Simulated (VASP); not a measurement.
These are PBE GGA, VASP's PBE PAW potentials (set 64) (plane waves; VASP) values and carry that method's errors.

A VASP calculation is set up with these files.

### POSCAR
```
K2S
3.729730
  0.0000000000   0.9999999525   0.9999999525
  0.9999999525   0.0000000000   0.9999999525
  0.9999999525   0.9999999525   0.0000000000
K S
2 1
Cartesian
  0.4999999762   0.4999999762   0.4999999762
  1.4999999287   1.4999999287   1.4999999287
  0.9731883602   0.9999999525   0.0000000000
```

**INCAR**
```
# general
SYSTEM=K2S
PREC  =Accurate
ENCUT =480   # plane-wave cut-off (eV)
LREAL =.FALSE.
LASPH =.TRUE.   # aspherical one-centre terms

# electronic loop
EDIFF =1E-7
NELM  =100
ALGO  =Normal   # blocked Davidson

# smearing
ISMEAR=0   # Gaussian
SIGMA =0.05

# functional
GGA   =PE   # PBE

# ions
ISIF  =2

# output
LWAVE =.FALSE.
LCHARG=.FALSE.
```

### KPOINTS
```
K-points
0
gamma
  6 6 6
```

POTCAR, in this order: K_sv S (PBE.64 set). Program: vasp_std.

The run wrote:

### OSZICAR
```
       N       E                     dE             d eps       ncg     rms          rms(c)
DAV:   1     0.152617783069E+03    0.15262E+03   -0.10669E+04   960   0.121E+03
DAV:   2     0.153048327742E+01   -0.15109E+03   -0.14931E+03  1080   0.328E+02
DAV:   3    -0.105934445449E+02   -0.12124E+02   -0.12070E+02  1768   0.752E+01
DAV:   4    -0.108553421917E+02   -0.26190E+00   -0.26184E+00  1376   0.103E+01
DAV:   5    -0.108668363295E+02   -0.11494E-01   -0.11494E-01  1608   0.138E+00    0.520E+00
DAV:   6    -0.947443334588E+01    0.13924E+01   -0.42720E+00  1184   0.870E+00    0.459E+00
DAV:   7    -0.939320639267E+01    0.81227E-01   -0.10886E+00  1248   0.383E+00    0.361E+00
DAV:   8    -0.940944892836E+01   -0.16243E-01   -0.21924E-01  1120   0.204E+00    0.530E-01
DAV:   9    -0.940446137929E+01    0.49875E-02   -0.64432E-02  1304   0.885E-01    0.513E-01
DAV:  10    -0.940962853068E+01   -0.51672E-02   -0.70040E-03  1024   0.396E-01    0.138E-01
DAV:  11    -0.941007540876E+01   -0.44688E-03   -0.24204E-03  1264   0.179E-01    0.427E-02
DAV:  12    -0.941032880634E+01   -0.25340E-03   -0.81572E-04  1040   0.107E-01    0.567E-02
DAV:  13    -0.941032411289E+01    0.46934E-05   -0.13170E-04  1400   0.366E-02    0.924E-03
DAV:  14    -0.941032527374E+01   -0.11608E-05   -0.18627E-06  1152   0.816E-03    0.432E-03
DAV:  15    -0.941032547373E+01   -0.19999E-06   -0.54385E-07  1016   0.328E-03    0.986E-04
DAV:  16    -0.941032558043E+01   -0.10669E-06   -0.92620E-08   896   0.172E-03    0.117E-03
DAV:  17    -0.941032560746E+01   -0.27033E-07   -0.94825E-09  1096   0.569E-04
   1 F= -.94103256E+01 E0= -.94103256E+01  d E =-.317342E-11
```

File OUTCAR:
```
------------------------ aborting loop because EDIFF is reached ----------------------------------------
  FORCE on cell =-STRESS in cart. coord.  units (eV):
  Direction    XX          YY          ZZ          XY          YZ          ZX
  --------------------------------------------------------------------------------------
  Total        0.0476387      0.0809435      0.0809435      0.0000000      0.0000000      0.0000000
  in kB        0.7355440      1.2497709      1.2497709      0.0000000      0.0000000      0.0000000
  external PRESSURE =       1.0783619 kB  Pullay stress =       0.0000000 kB
  volume of cell :      103.77
      direct lattice vectors                 reciprocal lattice vectors
     0.000000000  3.729729823  3.729729823    -0.134057968  0.134057968  0.134057968
     3.729729823  0.000000000  3.729729823     0.134057968 -0.134057968  0.134057968
     3.729729823  3.729729823  0.000000000     0.134057968  0.134057968 -0.134057968
 POSITION                                       TOTAL-FORCE (eV/Angst)
 -----------------------------------------------------------------------------------
      1.86486      1.86486      1.86486        -0.102920      0.000000      0.000000
      5.59459      5.59459      5.59459        -0.102920      0.000000      0.000000
      7.35946      3.72973      3.72973         0.205841      0.000000      0.000000
 -----------------------------------------------------------------------------------
    total drift:                                0.000011     -0.000000     -0.000000
  FREE ENERGIE OF THE ION-ELECTRON SYSTEM (eV)
  ---------------------------------------------------
  free  energy   TOTEN  =        -9.4103256075 eV

  energy  without entropy=       -9.4103256075  energy(sigma->0) =       -9.41032561
```
(Selected blocks of OUTCAR.)

The compound is K2S in the antifluorite structure. This cell was strained or had an atom moved on purpose.
